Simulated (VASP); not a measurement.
All values below come from PBEsol GGA, VASP's PBE PAW potentials (set 64) (plane waves; VASP).

The input files of a VASP run:

### INCAR
```
ALGO = Normal
EDIFF = 1E-7
ENCUT = 480
GGA = PS
ISIF = 2
ISMEAR = 1
LASPH = T
LCHARG = F
LMAXMIX = 4
LREAL = F
LWAVE = F
NELM = 100
PREC = Accurate
SIGMA = 0.1
SYSTEM = GaSb
```

**POSCAR**
```
GaSb
1
    0.0000000000     3.0544226441     3.0544226441
    3.0544226441     0.0000000000     3.0544226441
    3.0544226441     3.0544226441     0.0000000000
Ga Sb
1 1
Direct
  0.0245545587  -0.0245545587  -0.0245545587
  0.2500000000   0.2500000000   0.2500000000
```

KPOINTS:
```
Automatic mesh
0
Gamma
10 10 10
0 0 0
```

POTCAR, in this order: Ga_d Sb (PBE.64 set). Program: vasp_std.

**Question.** What will the output report for the number of irreducible k-points (NKPTS), number of bands (NBANDS), largest plane-wave count, number of space-group operations, FFT grid (NGX, NGY, NGZ)?

**Answer.** 
| Quantity | Result |
|---|---|
| number of irreducible k-points (NKPTS) | 171 |
| number of bands (NBANDS) | 13 |
| largest plane-wave count | 1380 |
| number of space-group operations | 4 |
| FFT grid (NGX, NGY, NGZ) | 32 × 32 × 32 |

The compound is GaSb in the zinc blende structure. This cell was strained or had an atom moved on purpose.
